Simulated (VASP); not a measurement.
VASP runs on Ca (fcc) share one base input (PBE GGA, plane waves, VASP's PBE PAW potentials (set 64)) and change the settings named in each case.

POSCAR:
```
Ca
1
    0.0000000000     2.8517310000     2.7956580000
    2.8017530000     0.0000000000     2.7956580000
    2.8017530000     2.8517310000     0.0000000000
Ca
1
Direct
  0.0000000000   0.0000000000   0.0000000000
```

**KPOINTS**
```
K-points
0
Gamma
  10 10 10
0 0 0
```

**INCAR**
```
PREC = Accurate
LCHARG = .False.
LREAL = .False.
GGA = PE   ! PBE
SIGMA = 0.1
ISIF = 2
ENCUT = 400
ALGO = Normal   ! blocked Davidson
LWAVE = .False.
ISMEAR = 1   ! Methfessel-Paxton
SYSTEM = Ca
NELM = 100   ! most electronic steps
EDIFF = 1E-6   ! SCF stop (eV)
LASPH = .True.   ! aspherical one-centre terms
```

POTCAR, in this order: Ca_sv (PBE.64 set). Program: vasp_std.

```
change                                    E(σ→0) (eV/atom)    −TS (eV)
----------------------------------------  ----------------  ----------
base run                                           -1.9250      0.0005
ISMEAR = 0, NELECT = 9.5, SIGMA = 0.05             -2.7858     -0.0014
ISMEAR = 0, NELECT = 9.9, SIGMA = 0.05          (withheld)     -0.0013
ISMEAR = 0, NELECT = 9.98, SIGMA = 0.05            -1.9602     -0.0015
ISMEAR = 0, NELECT = 10.02, SIGMA = 0.05           -1.8897     -0.0014
ISMEAR = 0, NELECT = 10.1, SIGMA = 0.05            -1.7478     -0.0021
ISMEAR = 0, NELECT = 10.5, SIGMA = 0.05            -1.0343     -0.0021
```

Q: Fill in the missing entry.

A: 
- ISMEAR = 0, NELECT = 9.9, SIGMA = 0.05, E(σ→0) (eV/atom): -2.1009

Charged cells carry a uniform compensating background. Their energies depend on the arbitrary zero of the average potential, so the fall in energy as electrons are removed doesn't mean that Ca gains energy by losing them.

Left out are runs that ran out of time, are held back, or changed the cell or the kind of run, fixed moments of cells without a moment, rows past the twelfth, gaps on odd meshes, pressures of charged cells and columns that move by less than the noise.

The compound is Ca in the fcc structure. The cell was not relaxed at this level, it is distorted from the ideal structure.
